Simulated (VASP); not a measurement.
## AgPt3: single point with PBE

The system is AgPt3, a slab with vacuum.

```
CELL_PARAMETERS angstrom
2.77469 0.00000 0.00000
1.38734 2.40295 0.00000
0.00000 0.00000 32.85866
ATOMIC_POSITIONS crystal
Pt 0.00000 0.00000 0.25020
Pt 0.33333 0.33333 0.32167
Pt 0.66667 0.66667 0.39228
Pt 0.00000 0.00000 0.46280
Pt 0.33333 0.33333 0.53373
Pt 0.66667 0.66667 0.60548
Ag 0.00000 0.00000 0.67903
Ag 0.66667 0.66667 0.75481
```

The cell was built by a generator and needn't be a form met in nature.

```yaml
Program: VASP 6.6.1
Task: single point
Functional: PBE
Potentials_or_basis: VASP PAW PBE potentials, release 64 (Pt, Ag)
Cutoff: 520 eV
k_mesh: 18 × 18 × 1
Occupations: gaussian, width 0.1 eV
Spin: no spin polarisation
```

- Largest force: 0.020 eV/Å
- Band gap on the k mesh: none (metal or under the smearing width)

Forces on the atoms (eV/Å):
```
Pt   0.000  0.000  0.020
Pt   0.000  0.000 -0.001
Pt   0.000  0.000 -0.001
Pt   0.000  0.000 -0.002
Pt   0.000  0.000  0.000
Pt   0.000  0.000 -0.007
Ag   0.000  0.000 -0.006
Ag   0.000  0.000 -0.004
```

Levels at points of the mesh, in eV from the Fermi level:
| k point | band 38 | band 39 | band 40 | band 41 | band 42 | band 43 | band 44 | band 45 |
| --- | --- | --- | --- | --- | --- | --- | --- | --- |
| (0.00, 0.00, 0.00) | -1.44 | -1.44 | -1.16 | -1.16 | -0.74 | -0.74 | -0.40 | -0.30 |
| (0.50, 0.00, 0.00) | 0.35 | 0.39 | 0.47 | 0.64 | 1.23 | 1.61 | 2.08 | 2.44 |

It took 40 min on 1 thread of AMD EPYC 7R13 Processor (Zen 3) (shared host), peak memory 0.56 GiB.

The run has no spin-orbit coupling, so splittings on Pt are missing.
